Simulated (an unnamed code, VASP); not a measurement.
# HfO2 in two plane-wave programs, part 2 of 2

Wanted: the spread between two codes on one cell, functional and k mesh. Of the first pair: The structure shown is the start of the unnamed-code relaxation below; VASP solves that cell, so the two are compared at the walk's first step.

VASP 6.6.1 and the unnamed code.

So far: The structure; the unnamed code: relaxation, PBE; VASP: single point, PBE, start cell, pair 1.

## Step 3: VASP: single point, PBE, start cell, pair 1 (continued)

Level of this step: PBE; plane waves and PAW (Hf_pv, O) (VASP).

Numbers of over 12 decimals in the logs are rounded to 6 here.

Parts of OUTCAR (step 3):

```text
ion  position               nearest neighbor table
   1  0.000  0.000  0.500-   3 2.38   2 2.38   3 2.38   2 2.38   3 2.38   2 2.38
   2  0.333  0.667  0.542-   1 2.38   1 2.38   1 2.38
   3  0.667  0.333  0.458-   1 2.38   1 2.38   1 2.38

  LATTYP: Found a hexagonal cell.
 ALAT       =     3.3691180000
 C/A-ratio  =     9.7058043084

 Subroutine GETGRP returns: Found 12 space group operations
 (whereof 12 operations were pure point group operations)

The static configuration has the point symmetry D_3d.

 Found     12 irreducible k-points:

   k-points           NKPTS =     12   k-points in BZ     NKDIM =     12   number of bands    NBANDS=     17

   dimension x,y,z NGX =    28 NGY =   28 NGZ =  250
   dimension x,y,z NGXF=    56 NGYF=   56 NGZF=  500

   ENCUT  =  520.0 eV  38.22 Ry    6.18 a.u.   6.26  6.26 60.80*2*pi/ulx,y,z

   NELECT =      22.0000    total number of electrons

 k-points in reciprocal lattice and weights: Automatic mesh
   0.00000000  0.00000000  0.00000000       0.012
   0.11111111  0.00000000  0.00000000       0.074
   0.22222222  0.00000000  0.00000000       0.074
   0.33333333  0.00000000  0.00000000       0.074
   0.44444444  0.00000000  0.00000000       0.074
   0.11111111  0.11111111  0.00000000       0.074
   0.22222222  0.11111111  0.00000000       0.148
   0.33333333  0.11111111  0.00000000       0.148
   0.44444444  0.11111111  0.00000000       0.074
   0.22222222  0.22222222  0.00000000       0.074
   0.33333333  0.22222222  0.00000000       0.148
   0.33333333  0.33333333  0.00000000       0.025

 dipolmoment           0.000000      0.000000     -0.000000 electrons x Angstroem

 average (electrostatic) potential at core
       1 -49.8748       2 -80.7442       3 -80.7442

 E-fermi :  -6.1826

 k-point     1 :       0.0000    0.0000    0.0000
  band No.  band energies     occupation
    ...
      7      -9.1176      2.00000
      8      -9.1176      2.00000
      9      -7.7909      2.00000
     10      -7.5007      2.00000
     11      -7.5007      2.00000
     12      -3.7219      0.00000
     13      -3.7219      0.00000
     14      -3.4925      0.00000
     15      -3.0612      0.00000
     16      -0.8929      0.00000
    ...

 k-point     2 :       0.1111    0.0000    0.0000
  band No.  band energies     occupation
    ...
      7      -9.2757      2.00000
      8      -9.0492      2.00000
      9      -7.9087      2.00000
     10      -7.6644      2.00000
     11      -7.6169      2.00000
     12      -3.8912      0.00000
     13      -3.5213      0.00000
     14      -3.4222      0.00000
     15      -2.6179      0.00000
     16      -1.2042      0.00000
    ...

 k-point     3 :       0.2222    0.0000    0.0000
  band No.  band energies     occupation
    ...
      7      -9.4535      2.00000
      8      -8.9166      2.00000
      9      -8.6289      2.00000
     10      -7.8347      2.00000
     11      -7.6042      2.00000
     12      -4.2845      0.00000
     13      -3.1465      0.00000
     14      -3.0023      0.00000
     15      -1.8442      0.00000
     16      -1.0802      0.00000
    ...

  Total       -8.2335651     -8.2335607    -14.2648026      0.0000000      0.0000000      0.0000000
  in kB      -41.0381519    -41.0381301    -71.0993509      0.0000000      0.0000000      0.0000000
  external PRESSURE =     -51.0585443 kB  Pullay stress =       0.0000000 kB

  energy-cutoff  :      520.00
  volume of cell :      321.45
      direct lattice vectors                 reciprocal lattice vectors
     3.369118000  0.000000000  0.000000000     0.296813587  0.171365450  0.000000000
    -1.684559000  2.917741000  0.000000000     0.000000000  0.342730900  0.000000000
     0.000000000  0.000000000 32.700000000     0.000000000  0.000000000  0.030581040

 POSITION                                       TOTAL-FORCE (eV/Angst)
 -----------------------------------------------------------------------------------
      0.00000      0.00000     16.35000         0.000000      0.000000      0.000000
      0.00000      1.94516     17.71900        -0.000000     -0.000000     -5.192844
      1.68456      0.97258     14.98100         0.000000     -0.000000      5.192844
 -----------------------------------------------------------------------------------
    total drift:                                0.000000      0.000000      0.000000

  FREE ENERGIE OF THE ION-ELECTRON SYSTEM (eV)
  ---------------------------------------------------
  free  energy   TOTEN  =       -26.9555839540 eV

  energy  without entropy=      -26.9555839540  energy(sigma->0) =      -26.95558395

 vacuum level on the upper side and lower side of the slab         1.357         1.357

 total charge
# of ion       s       p       d       tot
------------------------------------------
    1        0.266   6.367   1.149   7.782
    2        1.577   3.275   0.000   4.852
    3        1.577   3.275   0.000   4.852
--------------------------------------------------
tot          3.420  12.917   1.149  17.487

[... 3 further parts left out ...]
```

The gap is read on the k-mesh alone, so it is an upper bound where the band edges lie off the mesh. Harder data sets than Hf_pv exist (the GW ones), and pressures, volumes and forces can shift noticeably with them.

## Step 4: Comparison

Known differences besides the potentials themselves: the unnamed code cuts the interaction across the vacuum, VASP repeats the sheet with a dipole correction (LDIPOL); the data sets hold 38 valence electrons in the unnamed code (on its PAW soft_1 files) and 22 in VASP; the cutoff is 420 eV in the unnamed code and 520 eV in VASP. Total energies have different zeros and are not compared.

Forces (eV/Å; atoms numbered as in POSCAR):

| atom | unnamed code x, y, z | VASP x, y, z |
| --- | --- | --- |
| Hf1 | 0.000, 0.000, 0.000 | 0.000, 0.000, 0.000 |
| O2 | 0.000, 0.000, -5.099 | 0.000, 0.000, -5.193 |
| O3 | 0.000, 0.000, 5.099 | 0.000, 0.000, 5.193 |

The forces differ by 44 meV/Å r.m.s., which is 1.8 % of the r.m.s. force of 2.448 eV/Å (both taken over all components). Where the cell holds vacuum, a pressure given here is an average over it and none of the material.

## Step 5: unnamed code: relaxation, PBE

This run makes the geometry at which the two programs are then compared.

The structure compared here is the end of the unnamed-code relaxation.

This is the run of step 2 again, met here at its other cell.

## Step 6: VASP: single point, PBE, relaxed cell, pair 2

The same cell, functional, mesh and smearing now go to VASP, with its own data sets.

The input, INCAR:

```
SYSTEM = HfO2
PREC = Accurate
ENCUT = 520
EDIFF = 1E-06
NELM = 120
ISMEAR = -1
SIGMA = 0.02
LREAL = .FALSE.
ALGO = Normal
GGA = PE
NBANDS = 17
LASPH = .TRUE.
LORBIT = 11
LWAVE = .FALSE.
LCHARG = .FALSE.
ISIF = 2
LDIPOL = .TRUE.
IDIPOL = 3
DIPOL = 0.5 0.5 0.5
LVHAR = .TRUE.
GGA_COMPAT = .FALSE.
EFERMI = MIDGAP
NELMDL = -8
```

The input, POSCAR:

```
HfO2
1.0
    3.2524537034      0.0000000000      0.0000000000
   -1.6262268517      2.8167075318      0.0000000000
    0.0000000000      0.0000000000     32.7000000000
Hf O
1 2
Direct
    0.0000000000      0.0000000000      0.5000000000
    0.3333333333      0.6666666667      0.5296638364
    0.6666666667      0.3333333333      0.4703361636
```

The input, KPOINTS:

```
Automatic mesh
0
Gamma
9 9 1
0 0 0
```

Potentials, in the order of the species: Hf_pv and O (PBE family, release 64).

Started as:

```sh
$ mpirun -np 1 vasp_std
```

Output:

```text
[... set-up lines as in an earlier step ...]
 entering main loop
       N       E                     dE             d eps       ncg     rms          rms(c)
DAV:   1     0.145724226915E+03    0.14572E+03   -0.98695E+03   512   0.926E+02
DAV:   2    -0.141128271964E+02   -0.15984E+03   -0.15264E+03   578   0.209E+02
DAV:   3    -0.350396339889E+02   -0.20927E+02   -0.20867E+02   488   0.811E+01
DAV:   4    -0.354167413714E+02   -0.37711E+00   -0.37619E+00   615   0.120E+01
[...]
DAV:  23    -0.298347558066E+02   -0.11055E-04   -0.30024E-07   384   0.170E-03    0.384E-04
DAV:  24    -0.298347575768E+02   -0.17702E-05   -0.50927E-08   459   0.775E-04    0.217E-04
DAV:  25    -0.298347583343E+02   -0.75759E-06   -0.74995E-09   461   0.363E-04
   1 F= -.29834758E+02 E0= -.29834758E+02  d E =0.000000E+00
```

Parts of OUTCAR (step 6):

```text
  Total       -0.7870970     -0.7870970     -0.4448865      0.0000000      0.0000000     -0.0000000
  in kB       -4.2095744     -4.2095744     -2.3793546      0.0000000      0.0000000     -0.0000000
  external PRESSURE =      -3.5995011 kB  Pullay stress =       0.0000000 kB

 POSITION                                       TOTAL-FORCE (eV/Angst)
 -----------------------------------------------------------------------------------
      0.00000      0.00000     16.35000        -0.000000      0.000000      0.000000
     -0.00000      1.87781     17.32001        -0.000000      0.000000     -0.204888
      1.62623      0.93890     15.37999         0.000000     -0.000000      0.204888
 -----------------------------------------------------------------------------------
    total drift:                               -0.000000      0.000000      0.000000

  FREE ENERGIE OF THE ION-ELECTRON SYSTEM (eV)
  ---------------------------------------------------
  free  energy   TOTEN  =       -29.8347583343 eV

  energy  without entropy=      -29.8347583343  energy(sigma->0) =      -29.83475833

[... 1 part as in an earlier step ...]

[... 2 further parts left out ...]
[key lines of the parts left out:]
E-fermi :  -4.2450
```

## Step 7: Differences

What differs besides the data sets and the points named for the pairs above, as far as they apply: the data sets hold 38 valence electrons in the unnamed code (on its PAW soft_1 files) and 22 in VASP. Total energies have different zeros and are not compared.

The two programs side by side:

| quantity | unnamed code | VASP | difference |
| --- | --- | --- | --- |
| gap on the k mesh (eV) | 4.871 | 4.875 | -0.004 |

Forces (eV/Å; atoms numbered as in POSCAR):

| atom | unnamed code x, y, z | VASP x, y, z |
| --- | --- | --- |
| Hf1 | 0.000, 0.000, 0.000 | 0.000, 0.000, 0.000 |
| O2 | 0.000, 0.000, 0.000 | 0.000, 0.000, -0.205 |
| O3 | 0.000, 0.000, 0.000 | 0.000, 0.000, 0.205 |

The forces differ by 97 meV/Å r.m.s., where the r.m.s. force is 0.000 eV/Å in the unnamed code and 0.097 eV/Å in VASP: the atoms lie near their places of rest in the unnamed code, so a percentage would say little (all taken over all components). A gap on the mesh is an upper bound, since the band edges may lie between its points; neither run holds spin-orbit coupling, which can move the band edges of a compound of Hf. Where the cell holds vacuum, a pressure given here is an average over it and none of the material.

## Step 8: Outcome

| Property | Result |
| --- | --- |
| r.m.s. force difference (single point, PBE, start cell, pair 1) | 1.8 % of the r.m.s. force |
| r.m.s. force difference (single point, PBE, relaxed cell, pair 2) | 97 meV/Å |

The r.m.s. force difference is 97 meV/Å (single point, PBE, relaxed cell, pair 2), beyond the 12 meV/Å picked in this series as the mark of a large difference. The data sets hold unlike numbers of valence electrons (38 in the unnamed code and 22 in VASP), so part of the differences may come from the potentials. What causes the difference of the single point, PBE, relaxed cell, pair 2 pair stays open here. Such differences can come from data sets, numerical settings and the points named under the comparisons, not from the functional's error against experiment.

[Lines on the potential files, build, host, timing and source positions are cut from VASP's logs without a mark.]

[Logs are printed without paths, hosts, clocks, repeated set-up lines and the standing remarks that a program may print on its own settings, such as how far it seeks lower states.]

[Hosts, paths, dates, database ids (printed as entryN), source tags and the programs' standing remarks are cut or masked in the printed files.]

[VASP runs that did not converge can be left out without a line of their own.]
